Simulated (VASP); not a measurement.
Energy against volume of TlCl (CsCl type). These are AM05 GGA, VASP's PBE PAW potentials (set 64) (plane waves; VASP 6.6.1) values and carry that method's errors. Settings: 520 eV cut-off, 7×7×7 Γ-centred mesh, Gaussian smearing of 0.050 eV, potentials Tl_d Cl.

| V (Å³/atom) | E (eV/atom) |
|---|---|
| 26.190 | -2.98004 |
| 27.025 | -2.98701 |
| 27.861 | -2.98933 |
| 28.697 | -2.98784 |

Task: Fit these four points and predict the energy of the run at 29.533 Å³/atom.

Result: A cubic in V^(−2/3), the third-order Birch-Murnaghan form, passes through the four points with V0 = 27.92 Å³/atom and B0 = 24 GPa, and gives -2.9832 eV/atom there. The run gave -2.9832 eV/atom, +0.1 meV/atom from the fit; all five points give B0 = 24 GPa.

The compound is TlCl in the CsCl type structure. It was relaxed first.
